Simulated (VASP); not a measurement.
# A VASP study of FeGe2 (PBEsol + U): structure first, properties next, part 6 of 13

Wanted: the relaxed cell of FeGe2 and its properties. The start is a computed cell from the Materials Project.

VASP 6.6.1, plane waves and PAW; the level of theory is named at each step.

Still holding for the runs below: The k-mesh is coarse for a metal. A U on the itinerant d states of such a compound is hard to justify; it moves the bands at the Fermi level and favours large moments.

So far. Step 6 (Magnetic order: antiferromagnetic, q = (1/2, 0, 0)): The energy lies +5.8 meV an atom from the first pattern. The run ends antiferromagnetic with a largest moment of 2.70 μB, and the mesh shows no gap. Step 7 (The orders side by side): The session goes on in the lowest magnetic state found: antiferromagnetic, q = (1/2, 1/2, 1/2). The next one lies 19.2 meV an atom higher.

## (8) Full relaxation (PBEsol + U)

This step: PBEsol, DFT+U (Fe d 5 eV), spin-polarised from an antiferromagnetic start; plane waves and PAW (Fe, Ge_d) (VASP 6.6.1).

The start need not lie at this functional's minimum. ISIF = 3 frees volume, shape and positions, and EDIFFG sets the threshold on forces and stress at which the search stops.

The input, INCAR:

```
SYSTEM = FeGe2
PREC = Accurate
ENCUT = 410
EDIFF = 1E-06
NELM = 100
ISMEAR = 0
SIGMA = 0.05
LREAL = .FALSE.
ALGO = Normal
GGA = PS
NBANDS = 95
ISPIN = 2
MAGMOM = 2.75 -2.75 2.75 -2.75 0 0 0 0 0 0 0 0
LDAU = .TRUE.
LDAUTYPE = 2
LDAUL = 2 -1
LDAUU = 5 0
LDAUJ = 0 0
LDAUPRINT = 1
LASPH = .TRUE.
LMAXMIX = 4
LORBIT = 11
LWAVE = .FALSE.
LCHARG = .FALSE.
KPAR = 8
IBRION = 2
NSW = 60
ISIF = 3
EDIFFG = -0.01
```

The input, POSCAR:

```
FeGe2
1.0
    0.0000000000      0.0000000000      4.9028060200
    0.0000000000      5.9191131272      0.0000000000
   -5.9191131272      0.0000000000      0.0000000000
Fe Ge
4 8
Direct
    0.7500000000      0.0000000000      0.0000000000
    0.2500000000      0.5000000000      0.5000000000
    0.2500000000      0.0000000000      0.0000000000
    0.7500000000      0.5000000000      0.5000000000
    0.0000000000      0.1548926100      0.3451073900
    0.5000000000      0.6548926100      0.8451073900
    0.0000000000      0.3451073900      0.8451073900
    0.5000000000      0.8451073900      0.3451073900
    0.5000000000      0.1548926100      0.6548926100
    0.0000000000      0.6548926100      0.1548926100
    0.5000000000      0.3451073900      0.1548926100
    0.0000000000      0.8451073900      0.6548926100
```

The input, KPOINTS:

```
Automatic mesh
0
Gamma
5 4 4
0 0 0
```

PAW data sets: Fe and Ge_d (PBE family, release 64).

Command:

```
$ mpirun -np 8 vasp_std
```

What it wrote:

```text
[... set-up lines as in an earlier step ...]
 entering main loop
       N       E                     dE             d eps       ncg     rms          rms(c)
DAV:   1     0.169599782728E+04    0.16960E+04   -0.46628E+04  8031   0.372E+03
DAV:   2     0.344801274864E+03   -0.13512E+04   -0.12681E+04  6840   0.973E+02
DAV:   3    -0.215164485845E+02   -0.36632E+03   -0.34135E+03  6840   0.267E+02
DAV:   4    -0.620808907768E+02   -0.40564E+02   -0.38698E+02  7642   0.965E+01
DAV:   5    -0.636341674279E+02   -0.15533E+01   -0.15308E+01  7722   0.223E+01    0.279E+01
DAV:   6    -0.700671149818E+02   -0.64329E+01   -0.48560E+01  7731   0.670E+01    0.401E+01
DAV:   7    -0.597432499947E+02    0.10324E+02   -0.24610E+01  7532   0.517E+01    0.956E+00
DAV:   8    -0.603018777911E+02   -0.55863E+00   -0.33206E+00  8498   0.767E+00    0.611E+00
DAV:   9    -0.603756353774E+02   -0.73758E-01   -0.52229E-01  8968   0.587E+00    0.215E+00
DAV:  10    -0.604438783857E+02   -0.68243E-01   -0.17209E-01  8362   0.236E+00    0.105E+00
DAV:  11    -0.604980167064E+02   -0.54138E-01   -0.69658E-02  8204   0.124E+00    0.620E-01
DAV:  12    -0.605263765586E+02   -0.28360E-01   -0.19720E-02  8435   0.612E-01    0.339E-01
DAV:  13    -0.605360573916E+02   -0.96808E-02   -0.13231E-02  7900   0.448E-01    0.232E-01
DAV:  14    -0.605396577054E+02   -0.36003E-02   -0.46578E-03  8234   0.281E-01    0.135E-01
DAV:  15    -0.605400336155E+02   -0.37591E-03   -0.13980E-03  7798   0.165E-01    0.764E-02
DAV:  16    -0.605401229817E+02   -0.89366E-04   -0.14608E-04  8025   0.548E-02    0.411E-02
DAV:  17    -0.605401476547E+02   -0.24673E-04   -0.57590E-05  6592   0.293E-02    0.152E-02
DAV:  18    -0.605401511253E+02   -0.34705E-05   -0.11764E-05  6132   0.179E-02    0.702E-03
DAV:  19    -0.605401522578E+02   -0.11326E-05   -0.13322E-06  5036   0.621E-03    0.280E-03
DAV:  20    -0.605401527308E+02   -0.47300E-06   -0.43164E-07  4493   0.312E-03
   1 F= -.60540153E+02 E0= -.60536708E+02  d E =-.605402E+02  mag=    -0.0000
 curvature:   0.00 expect dE= 0.000E+00 dE for cont linesearch  0.000E+00
 trial: gam= 0.00000 g(F)=  0.473E-03 g(S)=  0.383E+00 ort = 0.000E+00 (trialstep = 0.100E+01)
 search vector abs. value=  0.384E+00
 bond charge predicted
       N       E                     dE             d eps       ncg     rms          rms(c)
DAV:   1    -0.672929410864E+02   -0.67528E+01   -0.10465E+02  7852   0.103E+02    0.180E+01
DAV:   2    -0.639101935347E+02    0.33827E+01   -0.17274E+01  7872   0.438E+01    0.163E+01
DAV:   3    -0.615486604605E+02    0.23615E+01   -0.49903E+00  7532   0.263E+01    0.755E+00
DAV:   4    -0.608617968518E+02    0.68686E+00   -0.18109E+00  8692   0.823E+00    0.323E+00
DAV:   5    -0.607205778626E+02    0.14122E+00   -0.30751E-01  7981   0.446E+00    0.104E+00
DAV:   6    -0.607006017609E+02    0.19976E-01   -0.88239E-02  8468   0.241E+00    0.523E-01
DAV:   7    -0.607004042959E+02    0.19747E-03   -0.64591E-03  7681   0.533E-01    0.207E-01
DAV:   8    -0.607005156050E+02   -0.11131E-03   -0.61385E-04  8151   0.168E-01    0.114E-01
DAV:   9    -0.607005493179E+02   -0.33713E-04   -0.80105E-05  8614   0.438E-02    0.321E-02
DAV:  10    -0.607005531669E+02   -0.38490E-05   -0.23352E-05  8307   0.336E-02    0.122E-02
DAV:  11    -0.607005570600E+02   -0.38931E-05   -0.86845E-06  6533   0.181E-02    0.598E-03
DAV:  12    -0.607005595891E+02   -0.25291E-05   -0.29246E-06  5405   0.783E-03    0.389E-03
DAV:  13    -0.607005599415E+02   -0.35241E-06   -0.15288E-06  5038   0.662E-03
   2 F= -.60700560E+02 E0= -.60697866E+02  d E =-.160407E+00  mag=     0.0000
[...]
3 F= -.60703531E+02 E0= -.60700418E+02  d E =-.163379E+00  mag=    -0.0000
[...]
4 F= -.60703522E+02 E0= -.60700474E+02  d E =-.163369E+00  mag=    -0.0000
[...]
5 F= -.60706852E+02 E0= -.60704170E+02  d E =-.332985E-02  mag=    -0.0000
[...]
6 F= -.60707623E+02 E0= -.60704988E+02  d E =-.410129E-02  mag=    -0.0000
[...]
7 F= -.60707900E+02 E0= -.60705083E+02  d E =-.277031E-03  mag=     0.0000
[...]
8 F= -.60707896E+02 E0= -.60705058E+02  d E =-.273312E-03  mag=     0.0000
 curvature:  -0.69 expect dE=-0.128E-03 dE for cont linesearch -0.390E-05
 ZBRENT: interpolating
 opt :   1.1988  next Energy=   -60.707902 (dE=-0.279E-03)
 bond charge predicted
       N       E                     dE             d eps       ncg     rms          rms(c)
DAV:   1    -0.607079161120E+02   -0.19801E-04   -0.55485E-04 10034   0.159E-01    0.290E-02
DAV:   2    -0.607079068764E+02    0.92356E-05   -0.51141E-05  7923   0.741E-02    0.266E-02
DAV:   3    -0.607079020382E+02    0.48382E-05   -0.12452E-05  6077   0.413E-02    0.121E-02
DAV:   4    -0.607079003517E+02    0.16865E-05   -0.33047E-06  6390   0.105E-02    0.541E-03
DAV:   5    -0.607078997551E+02    0.59658E-06   -0.10582E-06  3829   0.913E-03
   9 F= -.60707900E+02 E0= -.60705073E+02  d E =-.276575E-03  mag=     0.0000
 curvature:  -0.28 expect dE=-0.192E-04 dE for cont linesearch -0.497E-05
 trial: gam=-0.10400 g(F)=  0.172E-04 g(S)=  0.505E-04 ort = 0.102E-03 (trialstep = 0.115E+01)
 search vector abs. value=  0.529E-04
 reached required accuracy - stopping structural energy minimisation
```

The job ended after 5.5 min (8 MPI ranks of Intel Xeon 6975P-C (Granite Rapids), shared host; peak memory 3.8 GiB).

OUTCAR, selected parts (step 8):

```text
   NELECT =     144.0000    total number of electrons

atom =   1  type =  1  l = 2

 onsite density matrix

spin component  1

  0.9229 -0.0000 -0.0000  0.0000 -0.0000
 -0.0000  0.9325  0.0000  0.0000 -0.0000
 -0.0000  0.0000  0.9264 -0.0000 -0.0000
  0.0000  0.0000 -0.0000  0.9325  0.0000
 -0.0000 -0.0000 -0.0000  0.0000  0.9109

spin component  2

  0.1467  0.0000  0.0000 -0.0000  0.0000
  0.0000  0.1539 -0.0000 -0.0000  0.0000
  0.0000 -0.0000  0.5893  0.0000  0.0000
 -0.0000 -0.0000  0.0000  0.1539 -0.0000
  0.0000  0.0000  0.0000 -0.0000  0.7116

 occupancies and eigenvectors

  o =  0.1467  v =  0.0000  0.0000  0.0000  0.0000  0.0000  1.0000  0.0000  0.0000  0.0000  0.0000      0.0000  0.0000  0.0000  0.0000  0.0000  0.0000  0.0000  0.0000  0.0000  0.0000
  o =  0.1539  v =  0.0000  0.0000  0.0000  0.0000  0.0000  0.0000  0.0848 -0.0000 -0.9964  0.0000      0.0000  0.0000  0.0000  0.0000  0.0000  0.0000  0.0000  0.0000  0.0000  0.0000
  o =  0.1539  v =  0.0000  0.0000  0.0000  0.0000  0.0000  0.0000 -0.9964  0.0000 -0.0848  0.0000      0.0000  0.0000  0.0000  0.0000  0.0000  0.0000  0.0000  0.0000  0.0000  0.0000
  o =  0.5893  v =  0.0000  0.0000  0.0000  0.0000  0.0000  0.0000  0.0000  1.0000 -0.0000 -0.0000      0.0000  0.0000  0.0000  0.0000  0.0000  0.0000  0.0000  0.0000  0.0000  0.0000
  o =  0.7116  v =  0.0000  0.0000  0.0000  0.0000  0.0000  0.0000 -0.0000 -0.0000 -0.0000 -1.0000      0.0000  0.0000  0.0000  0.0000  0.0000  0.0000  0.0000  0.0000  0.0000  0.0000
  o =  0.9109  v =  0.0000  0.0000 -0.0000  0.0000 -1.0000  0.0000  0.0000  0.0000  0.0000  0.0000      0.0000  0.0000  0.0000  0.0000  0.0000  0.0000  0.0000  0.0000  0.0000  0.0000
  o =  0.9229  v =  1.0000  0.0000  0.0000  0.0000  0.0000  0.0000  0.0000  0.0000  0.0000  0.0000      0.0000  0.0000  0.0000  0.0000  0.0000  0.0000  0.0000  0.0000  0.0000  0.0000
  o =  0.9264  v =  0.0000 -0.0000  1.0000  0.0000 -0.0000  0.0000  0.0000  0.0000  0.0000  0.0000      0.0000  0.0000  0.0000  0.0000  0.0000  0.0000  0.0000  0.0000  0.0000  0.0000
  o =  0.9325  v =  0.0000  0.3046  0.0000  0.9525  0.0000  0.0000  0.0000  0.0000  0.0000  0.0000      0.0000  0.0000  0.0000  0.0000  0.0000  0.0000  0.0000  0.0000  0.0000  0.0000
  o =  0.9325  v =  0.0000 -0.9525 -0.0000  0.3046  0.0000  0.0000  0.0000  0.0000  0.0000  0.0000      0.0000  0.0000  0.0000  0.0000  0.0000  0.0000  0.0000  0.0000  0.0000  0.0000

atom =   2  type =  1  l = 2

 onsite density matrix

spin component  1

  0.1467 -0.0000  0.0000  0.0000  0.0000
 -0.0000  0.1539 -0.0000 -0.0000  0.0000
  0.0000 -0.0000  0.5893 -0.0000 -0.0000
  0.0000 -0.0000 -0.0000  0.1539  0.0000
  0.0000  0.0000 -0.0000  0.0000  0.7116

spin component  2

  0.9229  0.0000 -0.0000 -0.0000 -0.0000
  0.0000  0.9325  0.0000  0.0000 -0.0000
 -0.0000  0.0000  0.9264  0.0000  0.0000
 -0.0000  0.0000  0.0000  0.9325  0.0000
 -0.0000 -0.0000  0.0000  0.0000  0.9109

 occupancies and eigenvectors

  o =  0.1467  v =  1.0000  0.0000  0.0000  0.0000  0.0000  0.0000  0.0000  0.0000  0.0000  0.0000      0.0000  0.0000  0.0000  0.0000  0.0000  0.0000  0.0000  0.0000  0.0000  0.0000
  o =  0.1539  v =  0.0000  1.0000  0.0000 -0.0023 -0.0000  0.0000  0.0000  0.0000  0.0000  0.0000      0.0000  0.0000  0.0000  0.0000  0.0000  0.0000  0.0000  0.0000  0.0000  0.0000
  o =  0.1539  v =  0.0000  0.0023  0.0000  1.0000 -0.0000  0.0000  0.0000  0.0000  0.0000  0.0000      0.0000  0.0000  0.0000  0.0000  0.0000  0.0000  0.0000  0.0000  0.0000  0.0000
  o =  0.5893  v =  0.0000  0.0000 -1.0000  0.0000 -0.0000  0.0000  0.0000  0.0000  0.0000  0.0000      0.0000  0.0000  0.0000  0.0000  0.0000  0.0000  0.0000  0.0000  0.0000  0.0000
  o =  0.7116  v =  0.0000  0.0000 -0.0000  0.0000  1.0000  0.0000  0.0000  0.0000  0.0000  0.0000      0.0000  0.0000  0.0000  0.0000  0.0000  0.0000  0.0000  0.0000  0.0000  0.0000
[...]
o =  0.7116  v =  0.0000 -0.0000 -0.0000 -0.0000  1.0000  0.0000  0.0000  0.0000  0.0000  0.0000      0.0000  0.0000  0.0000  0.0000  0.0000  0.0000  0.0000  0.0000  0.0000  0.0000
  o =  0.9109  v =  0.0000  0.0000  0.0000  0.0000  0.0000  0.0000  0.0000  0.0000  0.0000 -1.0000      0.0000  0.0000  0.0000  0.0000  0.0000  0.0000  0.0000  0.0000  0.0000  0.0000
  o =  0.9229  v =  0.0000  0.0000  0.0000  0.0000  0.0000  1.0000  0.0000  0.0000  0.0000  0.0000      0.0000  0.0000  0.0000  0.0000  0.0000  0.0000  0.0000  0.0000  0.0000  0.0000
  o =  0.9264  v =  0.0000  0.0000  0.0000  0.0000  0.0000  0.0000  0.0000 -1.0000 -0.0000 -0.0000      0.0000  0.0000  0.0000  0.0000  0.0000  0.0000  0.0000  0.0000  0.0000  0.0000
  o =  0.9325  v =  0.0000  0.0000  0.0000  0.0000  0.0000  0.0000 -0.9968 -0.0000 -0.0802 -0.0000      0.0000  0.0000  0.0000  0.0000  0.0000  0.0000  0.0000  0.0000  0.0000  0.0000
  o =  0.9325  v =  0.0000  0.0000  0.0000  0.0000  0.0000  0.0000 -0.0802 -0.0000  0.9968  0.0000      0.0000  0.0000  0.0000  0.0000  0.0000  0.0000  0.0000  0.0000  0.0000  0.0000

 E-fermi :   7.3839

 spin component 1
 k-point     1 :       0.0000    0.0000    0.0000
  band No.  band energies     occupation
    ...
     67       5.0374      1.00000
     68       5.4338      1.00000
     69       5.4813      1.00000
     70       5.6203      1.00000
     71       7.1887      1.00000
     72       7.4103      0.22760
     73       7.5471      0.00000
     74       7.7044      0.00000
     75       7.7045      0.00000
     76       7.8051      0.00000
    ...

 k-point     2 :       0.2000    0.0000    0.0000
  band No.  band energies     occupation
    ...
     67       5.6465      1.00000
     68       5.7701      1.00000
     69       5.8207      1.00000
     70       5.8208      1.00000
     71       5.8505      1.00000
     72       7.5394      0.00001
     73       7.5898      0.00000
     74       7.5898      0.00000
     75       7.8786      0.00000
     76       8.0624      0.00000
    ...

  Total       -0.0346017     -0.0346017      0.1008223      0.0000000     -0.0000000     -0.0000000
  in kB       -0.3045427     -0.3045427      0.8873756      0.0000000     -0.0000000     -0.0000000
  external PRESSURE =       0.0927634 kB  Pullay stress =       0.0000000 kB

 POSITION                                       TOTAL-FORCE (eV/Angst)
 -----------------------------------------------------------------------------------
     -0.00000     -0.00000      3.72203        -0.000000     -0.000000     -0.000000
     -3.02824      3.02824      1.24068        -0.000000     -0.000000     -0.000000
     -0.00000     -0.00000      1.24068        -0.000000     -0.000000     -0.000000
     -3.02824      3.02824      3.72203        -0.000000     -0.000000     -0.000000
     -2.09662      0.93163      0.00000        -0.004716     -0.004716     -0.000000
     -5.12486      3.95987      2.48135        -0.004716     -0.004716     -0.000000
     -5.12486      2.09662      0.00000        -0.004716      0.004716      0.000000
     -2.09662      5.12486      2.48135        -0.004716      0.004716      0.000000
     -3.95987      0.93163      2.48135         0.004716     -0.004716     -0.000000
     -0.93163      3.95987      0.00000         0.004716     -0.004716     -0.000000
     -0.93163      2.09662      2.48135         0.004716      0.004716      0.000000
     -3.95987      5.12486      0.00000         0.004716      0.004716      0.000000
 -----------------------------------------------------------------------------------
    total drift:                                0.000000     -0.000000      0.000000

  FREE ENERGIE OF THE ION-ELECTRON SYSTEM (eV)
  ---------------------------------------------------
  free  energy   TOTEN  =       -60.7078997551 eV

  energy  without entropy=      -60.7022453353  energy(sigma->0) =      -60.70507255

 reached required accuracy - stopping structural energy minimisation

 magnetization (x)
# of ion       s       p       d       tot
------------------------------------------
    1        0.012   0.008   2.867   2.887
    2       -0.012  -0.008  -2.867  -2.887
    3        0.012   0.008   2.867   2.887
    4       -0.012  -0.008  -2.867  -2.887
    5        0.000   0.000   0.000   0.000
    6        0.000   0.000   0.000   0.000
    7        0.000   0.000   0.000   0.000
    8        0.000   0.000   0.000   0.000
    9        0.000   0.000   0.000   0.000
   10        0.000   0.000   0.000   0.000
   11        0.000   0.000   0.000   0.000
   12        0.000   0.000   0.000   0.000
--------------------------------------------------
tot          0.000  -0.000   0.000   0.000

[... 8 parts as in an earlier step ...]

[... 9 further parts left out ...]
```

The magnetic order is the lowest of the few collinear ones that converged above; longer or canted patterns were not tried. The cell is doubled for it, so bands and modes from the zone boundary of the chemical cell fold onto Γ and the labels are those of the larger cell. The run keeps the 16 symmetry operations of its start, so it cannot find a distortion of lower symmetry.

Step by step:

| step | energy less that of the first step (eV) | largest force (eV/Å) | pressure (GPa) | volume (Å³) |
| --- | --- | --- | --- | --- |
| 1 | 0.0000 | 0.0350 | 5.24 | 171.77 |
| 2 | -0.1604 | 0.0683 | -0.71 | 183.67 |
| 3 | -0.1634 | 0.0683 | -0.02 | 182.13 |
| 4 | -0.1634 | 0.0678 | -0.05 | 182.34 |
| 5 | -0.1667 | 0.0427 | -0.12 | 182.37 |
| 6 | -0.1675 | 0.0224 | -0.12 | 182.39 |
| 7 | -0.1677 | 0.0071 | 0.04 | 182.05 |
| 8 | -0.1677 | 0.0055 | 0.09 | 182.02 |
| 9 | -0.1677 | 0.0067 | 0.01 | 182.04 |

| cell as run | before | after | change |
| --- | --- | --- | --- |
| a (Å) | 4.903 | 4.963 | +1.2 % |
| b (Å) | 5.919 | 6.056 | +2.3 % |
| c (Å) | 5.919 | 6.056 | +2.3 % |
| volume (Å³/atom) | 14.31 | 15.17 | +6.0 % |

Final coordinates:

```xyz
12
Lattice="0.0000 0.0000 4.9627 0.0000 6.0565 0.0000 -6.0565 0.0000 0.0000" Properties=species:S:1:pos:R:3 pbc="T T T"
Fe    0.0000    0.0000    3.7220
Fe   -3.0282    3.0282    1.2407
Fe    0.0000    0.0000    1.2407
Fe   -3.0282    3.0282    3.7220
Ge   -2.0966    0.9316    0.0000
Ge   -5.1249    3.9599    2.4814
Ge   -5.1249    2.0966    0.0000
Ge   -2.0966    5.1249    2.4814
Ge   -3.9599    0.9316    2.4814
Ge   -0.9316    3.9599    0.0000
Ge   -0.9316    2.0966    2.4814
Ge   -3.9599    5.1249    0.0000
```

This step gave:

```
irreducible k-points            : 18
symmetry operations             : 16
free energy (TOTEN)             : -60.7079 eV
energy at zero smearing         : -60.7051 eV
Fermi energy                    : 7.384 eV
pressure                        : 0.009276 GPa
SCF cycles over all ionic steps : 84
```

Spin moment in the PAW sphere by atom:

| atom | spin moment in the PAW sphere (μB) |
| --- | --- |
| Fe1 | 2.89 |
| Fe2 | -2.89 |
| Fe3 | 2.89 |
| Fe4 | -2.89 |
| Ge5 | 0.00 |
| Ge6 | 0.00 |
| Ge7 | 0.00 |
| Ge8 | 0.00 |
| Ge9 | 0.00 |
| Ge10 | 0.00 |
| Ge11 | 0.00 |
| Ge12 | 0.00 |

It ends with a largest force of 0.007 eV/Å and a pressure of 0.01 GPa.

(Continued in part 7 of 13.)

[Lines on the potential files, build, host, timing and source positions are cut from VASP's logs without a mark.]

[Logs are printed without paths, hosts, clocks, repeated set-up lines and the standing remarks that a program may print on its own settings, such as how far it seeks lower states.]

[Hosts, paths, dates, database ids (printed as entryN), source tags and the programs' standing remarks are cut or masked in the printed files.]

[A measured line is paired with the nearest computed mode of its activity, which favours agreement.]

[In band tables of VASP the shares of atoms and orbitals are scaled to a sum of 1 inside the atoms' spheres.]
